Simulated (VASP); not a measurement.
# Sb2TeO2 (P1) in VASP: density of states with PBE

Aim: the density of states of Sb2TeO2 with PBE.

All numbers are computed with VASP 6.6.1; they aren't measurements. Logs are shortened: lines on timing, memory, paths and dates and some standing lists are left out, and cuts for length are marked.

## (1) The crystal as given

The typed cell holds 10 atoms: a = 4.103 Å, b = 4.106 Å, c = 12.444 Å, α = 91.62°, β = 91.54°, γ = 92.52°.

The cell was built by a generator and needn't be a form met in nature.

## (2) Density of states, PBE

Contents of POSCAR:

```
Sb2TeO2                                 
1.0
    4.1025148983     -0.0118450734      0.0001213268
   -0.1689153753      4.1028827073     -0.0076867966
   -0.3357421943     -0.3428555977     12.4344446761
  Sb              Te              O             
     4     2     4
Direct
     0.5914039563658338    0.4105420353278896    0.8458321825793512
     0.0780197076820251    0.8957627797396797    0.6578533400325959
     0.0374389193220971    0.0867948416274394    0.3495996052498724
     0.4025074616107409    0.4494165359407354    0.1542314804567662
     0.9736340651024190    0.0320562552292119    0.0023762287711863
     0.4569746138070616    0.5112424385349105    0.5020818660084679
     0.9968846405318185    0.4912420065003750    0.7520060542842175
     0.4977215578758667    0.9901498335532208    0.7520251822596722
     0.4390976883118640    0.0491776547278536    0.2519815808670437
     0.9946723993902834    0.4931838088186863    0.2520997494908390
```

Contents of INCAR.step1:

```
SYSTEM = Sb2TeO2
ALGO = Normal ; EDIFF = 1E-6
ENCUT = 520 ; GGA = PE
ISIF = 2 ; ISMEAR = 0
KPAR = 8 ; LASPH = .TRUE.
LCHARG = .TRUE. ; LREAL = .FALSE.
LWAVE = .FALSE. ; NELM = 80
PREC = Accurate ; SIGMA = 0.1
```

Contents of KPOINTS.step1:

```
k-points
0
G
  6 6 4
  0 0 0
```

Contents of INCAR.step2:

```
SYSTEM = Sb2TeO2
ALGO = Normal ; EDIFF = 1E-6
ENCUT = 520 ; GGA = PE
ICHARG = 11 ; ISIF = 2
ISMEAR = -5 ; KPAR = 8
LASPH = .TRUE. ; LCHARG = .FALSE.
LORBIT = 11 ; LREAL = .FALSE.
LWAVE = .FALSE. ; NEDOS = 2001
NELM = 80 ; PREC = Accurate
SIGMA = 0.1
```

Contents of KPOINTS.step2:

```
k-points
0
G
  9 9 6
  0 0 0
```

Potentials or basis: VASP PAW PBE potentials, release 64 (Sb, Te, O).

The run is started by

```bash
> cat potpaw_PBE.64/Sb/POTCAR potpaw_PBE.64/Te/POTCAR potpaw_PBE.64/O/POTCAR > POTCAR
> cp INCAR.step1 INCAR
> cp KPOINTS.step1 KPOINTS
> mpirun -np 8 vasp_std > vasp.out
> cp INCAR.step2 INCAR
> cp KPOINTS.step2 KPOINTS
> mpirun -np 8 vasp_std > vasp.out
```

OUTCAR:

```text
SYSTEM = Sb2TeO2
   EDIFF = 1E-6
   ENCUT = 520
   GGA = PE
   ICHARG = 11
   ISIF = 2
   ISMEAR = -5
   LASPH = .TRUE.
   LORBIT = 11
   LREAL = .FALSE.
   NELM = 80
   PREC = Accurate

 ion  position               nearest neighbor table
   1  0.591  0.411  0.846-   8 2.07   7 2.08   7 2.71   8 2.72   5 2.98   5 3.46   5 3.57   2 3.67
                             2 3.69   2 3.77   2 3.78
   2  0.078  0.896  0.658-   8 2.07   7 2.08   7 2.72   8 2.72   6 2.98   6 3.46   6 3.56   1 3.67
                             1 3.69   1 3.77   1 3.78
   3  0.037  0.087  0.350-   9 2.08  10 2.10  10 2.69   9 2.71   6 3.00   4 3.25   6 3.55   6 3.57

   4  0.403  0.449  0.154-   9 2.08  10 2.11  10 2.68   9 2.71   5 3.00   3 3.25   5 3.52   5 3.58

   5  0.974  0.032  0.002-   1 2.98   4 3.00   1 3.46   4 3.52   1 3.57   4 3.58
   6  0.457  0.511  0.502-   2 2.98   3 3.00   2 3.46   3 3.55   2 3.56   3 3.57
   7  0.997  0.491  0.752-   1 2.08   2 2.08   1 2.71   2 2.72
   8  0.498  0.990  0.752-   1 2.07   2 2.07   1 2.72   2 2.72
   9  0.439  0.049  0.252-   4 2.08   3 2.08   3 2.71   4 2.71
  10  0.995  0.493  0.252-   3 2.10   4 2.11   4 2.68   3 2.69

  LATTYP: Found a triclinic cell.
 ALAT       =     4.1025320000
 B/A-ratio  =     1.4456802590
 C/A-ratio  =     4.0231291891
 COS(alpha) =     0.0001104233
 COS(beta)  =     0.4549622232
 COS(gamma) =     0.7221934645

  Lattice vectors:

 A1 = (  -4.1025148983,   0.0118450734,  -0.0001213268)
 A2 = (  -4.2714302736,   4.1147277807,  -0.0078081234)
 A3 = (  -7.5314568517,  -7.8392196701, -12.4193137365)

Analysis of symmetry for initial positions (statically):
=====================================================================
 Subroutine PRICEL returns:
 Original cell was already a primitive cell.

 Routine SETGRP: Setting up the symmetry group for a
 triclinic supercell.

 Subroutine GETGRP returns: Found  1 space group operations
 (whereof  1 operations were pure point group operations)
 out of a pool of  2 trial point group operations.

The static configuration has the point symmetry C_1 .

Analysis of symmetry for dynamics (positions and initial velocities):
=====================================================================
 Subroutine PRICEL returns:
 Original cell was already a primitive cell.

 Routine SETGRP: Setting up the symmetry group for a
 triclinic supercell.

 Subroutine GETGRP returns: Found  1 space group operations
 (whereof  1 operations were pure point group operations)
 out of a pool of  2 trial point group operations.

The dynamic configuration has the point symmetry C_1 .

 Subroutine INISYM returns: Found  1 space group operations
 (whereof  1 operations are pure point group operations),
 and found     1 'primitive' translations

----------------------------------------------------------------------------------------

                                     Primitive cell

  volume of cell :     209.2627

  direct lattice vectors                    reciprocal lattice vectors
     4.102514898 -0.011845073  0.000121327     0.243781736  0.010049327  0.006859436
    -0.168915375  4.102882707 -0.007686797     0.000703638  0.243772669  0.006740556
    -0.335742194 -0.342855598 12.434444676    -0.000001944  0.000150599  0.080425866

  length of vectors
     4.102532000  4.106365546 12.443700703     0.244085181  0.243866858  0.080426007

  position of ions in fractional coordinates (direct lattice)
     0.591403956  0.410542035  0.845832183
     0.078019708  0.895762780  0.657853340
     0.037438919  0.086794842  0.349599605
     0.402507462  0.449416536  0.154231480
     0.973634065  0.032056255  0.002376229
     0.456974614  0.511242439  0.502081866
     0.996884641  0.491242007  0.752006054
     0.497721558  0.990149834  0.752025182
     0.439097688  0.049177655  0.251981581
     0.994672399  0.493183809  0.252099749

  ion indices of the primitive-cell ions
   primitive index   ion index
                 1           1
                 2           2
                 3           3
                 4           4
                 5           5
                 6           6
                 7           7
                 8           8
                 9           9
                10          10

----------------------------------------------------------------------------------------

 KPOINTS: k-points

Automatic generation of k-mesh.
 Grid dimensions read from file:
 generate k-points for:    9    9    6

 Generating k-lattice:

  Cartesian coordinates                     Fractional coordinates (reciprocal lattice)
     0.027086860  0.001116592  0.000762160     0.111111111  0.000000000  0.000000000
     0.000078182  0.027085852  0.000748951    -0.000000000  0.111111111 -0.000000000
    -0.000000324  0.000025100  0.013404311    -0.000000000  0.000000000  0.166666667

  Length of vectors
     0.027120576  0.027096318  0.013404335

  Shift w.r.t. Gamma in fractional coordinates (k-lattice)
     0.000000000  0.000000000  0.000000000

 TETIRR: Found   1456 inequivalent tetrahedra from     2916

 Subroutine IBZKPT returns following result:
 ===========================================

 Found    244 irreducible k-points:

 Following reciprocal coordinates:
            Coordinates               Weight
  0.000000  0.000000  0.000000      1.000000
  0.111111  0.000000  0.000000      2.000000
  0.222222  0.000000 -0.000000      2.000000
  0.333333  0.000000 -0.000000      2.000000
  0.444444  0.000000 -0.000000      2.000000
 -0.000000  0.111111 -0.000000      2.000000
[... 16 lines left out ...]
 -0.111111  0.222222 -0.000000      2.000000
 -0.000000  0.333333  0.000000      2.000000
 [... further k-points ...]
   k-points           NKPTS =    244   k-points in BZ     NKDIM =    244   number of bands    NBANDS=     34
   number of dos      NEDOS =   2001   number of ions     NIONS =     10
   total plane-waves  NPLWV =  98304
   dimension x,y,z NGX =    32 NGY =   32 NGZ =   96
   dimension x,y,z NGXF=    64 NGYF=   64 NGZF=  192
   ions per type =               4   2   4
   NGX,Y,Z   is equivalent  to a cutoff of  12.97, 12.96, 12.83 a.u.
   NGXF,Y,Z  is equivalent  to a cutoff of  25.93, 25.91, 25.65 a.u.
 SYSTEM =  Sb2TeO2
   PREC   = accura    normal or accurate (medium, high low for compatibility)
   ISTART =      0    job   : 0-new  1-cont  2-samecut
   ICHARG =     11    charge: 1-file 2-atom 10-const
   ISPIN  =      1    spin polarized calculation?
   LNONCOLLINEAR =      F non collinear calculations
   LSORBIT =      F    spin-orbit coupling
   LASPH  =      T    aspherical Exc in radial PAW
   ENCUT  =  520.0 eV  38.22 Ry    6.18 a.u.   7.63  7.64 23.14*2*pi/ulx,y,z
   NELM   =     80;   NELMIN=  2; NELMDL=  0     # of ELM steps
   EDIFF  = 0.1E-05   stopping-criterion for ELM
   LREAL  =      F    real-space projection
   EDIFFG = 0.1E-04   stopping-criterion for IOM
   NSW    =      0    number of steps for IOM
   IBRION =     -1    ionic relax: 0-MD 1-quasi-New 2-CG
   NFREE  =      0    steps in history (QN), initial steepest desc. (CG)
   ISIF   =      2    stress and relaxation
   ISYM   =      2    0-nonsym 1-usesym 2-fastsym
   POTIM  = 0.5000    time-step for ionic-motion
   TEBEG  =    0.0;   TEEND  =   0.0 temperature during run
   PSTRESS=    0.0 pullay stress
   NELECT =      56.0000    total number of electrons
   NUPDOWN=      -1.0000    fix difference up-down
   EMIN   =  10.00;   EMAX   =-10.00  energy-range for DOS
   EFERMI =   0.00;   METHOD = LEGACY
   ISMEAR =    -5;   SIGMA  =   0.10  broadening in eV -4-tet -1-fermi 0-gaus
   EFERMI_NEDOS =   21; number of points for ismear=-14 and -15
   IALGO  =     38    algorithm
   IMIX   =      4    mixing-type and parameters
     AMIX     =   0.40;   BMIX     =  1.00
     AMIX_MAG =   1.60;   BMIX_MAG =  1.00
  volume/ion in A,a.u.               =      20.93       141.22
  Fermi-wavevector in a.u.,A,eV,Ry     =   1.054970  1.993605 15.142770  1.112962
  Thomas-Fermi vector in A             =   2.190151
   LORBIT       =     11    0 simple, 1 ext, 2 COOP (PROOUT), +10 PAW based schemes
   GGA     = PE    functional components
   LHFCALC =     F    Hartree Fock is set to
   AEXX    =    0.0000 exact exchange contribution
   IVDW    =     0    specifies the selected vdW correction
   LEPSILON=     F    determine dielectric tensor
   LRPA    =     F    only Hartree local field effects (RPA)
 non-spin polarized calculation
 Fermi weights with tetrahedron method with Bloechl corrections
  energy-cutoff  :      520.00
  volume of cell :      209.26
 maximum number of plane-waves:      5672

 number of electron      55.9999992 magnetization

 Free energy of the ion-electron system (eV)
  ---------------------------------------------------
  ext. energy  EPLUGINS =         0.00000000
  ---------------------------------------------------
  free energy    TOTEN  =       -50.66000350 eV

  energy without entropy =      -50.66000350  energy(sigma->0) =      -50.66000350

 E-fermi :   6.2955     XC(G=0):  -9.8390

 val. band max:        6.2913244464   @ k =  -0.4444   0.0000   0.1667
 cond. band min:       6.8766085351   @ k =  -0.4444   0.4444   0.0000
 fundamental gap:      0.5852840887
 Fermi energy:         6.2955070259

 k-point     1 :       0.0000    0.0000    0.0000
  band No.  band energies     occupation
      1     -13.3257      2.00000
      2     -13.2566      2.00000
      3     -11.6869      2.00000
      4     -11.5035      2.00000
      5      -5.4603      2.00000
      6      -4.8789      2.00000
[... 26 lines left out ...]
     33       8.9253      0.00000
     34       9.5236      0.00000

 k-point     2 :       0.1111    0.0000    0.0000
  band No.  band energies     occupation
      1     -13.2876      2.00000
      2     -13.2100      2.00000
      3     -11.7322      2.00000
      4     -11.5370      2.00000
      5      -5.3801      2.00000
      6      -4.8166      2.00000
[... 26 lines left out ...]
     33       9.1435      0.00000
     34       9.5104      0.00000

 k-point     3 :       0.2222    0.0000   -0.0000
  band No.  band energies     occupation
      1     -13.1825      2.00000
      2     -13.0751      2.00000
      3     -11.8645      2.00000
      4     -11.6313      2.00000
      5      -5.1482      2.00000
      6      -4.6440      2.00000
[... 26 lines left out ...]
     33       8.8530      0.00000
     34       9.6544      0.00000
[... 704 lines left out ...]
 k-point    23 :      -0.1111    0.2222   -0.0000
  band No.  band energies     occupation
      1     -13.1527      2.00000
      2     -13.0718      2.00000
      3     -11.8353      2.00000
      4     -11.6488      2.00000
      5      -5.1215      2.00000
      6      -4.5925      2.00000
[... 26 lines left out ...]
     33       8.9030      0.00000
     34       9.4154      0.00000

 k-point    24 :      -0.0000    0.3333    0.0000
  band No.  band energies     occupation
      1     -13.0446      2.00000
      2     -12.8673      2.00000
      3     -12.0717      2.00000
      4     -11.7583      2.00000
      5      -4.8061      2.00000
      6      -4.4194      2.00000
[... 26 lines left out ...]
     33       9.2079      0.00000
     34       9.6318      0.00000

 [... further k-points ...]

------------------------ aborting loop because EDIFF is reached ----------------------------------------

  FORCE on cell =-STRESS in cart. coord.  units (eV):
  Direction    XX          YY          ZZ          XY          YZ          ZX
  --------------------------------------------------------------------------------------
  -------------------------------------------------------------------------------------
  Total       -0.0195367     -0.0098996      0.0322583      0.0006278      0.0032139      0.0022184
  in kB       -0.1495786     -0.0757940      0.2469793      0.0048067      0.0246065      0.0169850
  external PRESSURE =       0.0072022 kB  Pullay stress =       0.0000000 kB

 VOLUME and BASIS-vectors are now :
 -----------------------------------------------------------------------------
  energy-cutoff  :      520.00
  volume of cell :      209.26
      direct lattice vectors                 reciprocal lattice vectors
     4.102514898 -0.011845073  0.000121327     0.243781736  0.010049327  0.006859436
    -0.168915375  4.102882707 -0.007686797     0.000703638  0.243772669  0.006740556
    -0.335742194 -0.342855598 12.434444676    -0.000001944  0.000150599  0.080425866

 POSITION                                       TOTAL-FORCE (eV/Angst)
 -----------------------------------------------------------------------------------
      2.07292      1.38740     10.51437        -0.000105      0.003555     -0.001055
     -0.05210      3.44874      8.17316        -0.003096      0.002798      0.005458
      0.02156      0.23580      4.34641        -0.000782     -0.000907     -0.005923
      1.52360      1.78626      1.91438         0.000087      0.002056      0.000951
      3.98814      0.11918      0.02942        -0.000205     -0.004596     -0.001087
      1.61982      1.92001      6.23923         0.005030      0.002700     -0.000537
      3.75428      1.74587      9.34712         0.003093     -0.003068     -0.000375
      1.62217      3.79874      9.34346         0.001832     -0.004545     -0.000468
      1.70850      0.11018      3.13293        -0.003256     -0.002061      0.003326
      3.91271      1.92526      3.13105        -0.002598      0.004068     -0.000289
 -----------------------------------------------------------------------------------
    total drift:                                0.001199     -0.001373     -0.000154

  FREE ENERGIE OF THE ION-ELECTRON SYSTEM (eV)
  ---------------------------------------------------
  free  energy   TOTEN  =       -50.6600034962 eV

  energy  without entropy=      -50.6600034962  energy(sigma->0) =      -50.66000350

 total charge

# of ion       s       p       d       tot
------------------------------------------
    1        1.292   0.849   0.086   2.227
    2        1.292   0.849   0.086   2.227
    3        1.290   0.847   0.084   2.221
    4        1.291   0.846   0.083   2.220
    5        1.378   1.994   0.020   3.391
    6        1.378   1.994   0.020   3.392
    7        1.580   3.403   0.000   4.983
    8        1.581   3.406   0.000   4.986
    9        1.585   3.392   0.000   4.978
   10        1.584   3.386   0.000   4.970
--------------------------------------------------
tot         14.251  20.966   0.378  35.595
```

Run time: 2.5 min. Hardware: 8 MPI ranks of Intel Xeon Platinum 8559C (Emerald Rapids), shared host; peak memory 1.4 GiB.

What came out:

- Valence electrons inside the program's atomic spheres: Sb 2.23, 2.22; Te 3.39; O 4.98, 4.99, 4.97

States per cell in windows of 1 eV (zero at the valence-band top; states under -8 eV left out):
```tsv
from (eV)	total	O10_p	O9_p	O7_p	O8_p	Te5_p	Te6_p
-8.0	1.26	0.03	0.04	0.02	0.03	0.01	0.01
-7.0	0.59	0.01	0.02	0.06	0.07	0.01	0.01
-6.0	6.28	0.65	0.71	0.53	0.55	0.06	0.07
-5.0	5.26	0.35	0.39	0.63	0.66	0.09	0.09
-4.0	6.93	0.88	0.87	0.71	0.69	0.13	0.13
-3.0	5.69	0.76	0.71	0.71	0.69	0.14	0.13
-2.0	6.52	0.29	0.28	0.29	0.30	0.78	0.78
-1.0	4.95	0.19	0.13	0.18	0.15	0.75	0.75
0.0	0.08	0.00	0.00	0.00	0.00	0.00	0.00
1.0	3.46	0.06	0.08	0.06	0.08	0.08	0.08
2.0	5.72	0.15	0.20	0.15	0.17	0.17	0.17
3.0	2.69	0.11	0.06	0.12	0.07	0.10	0.10
```
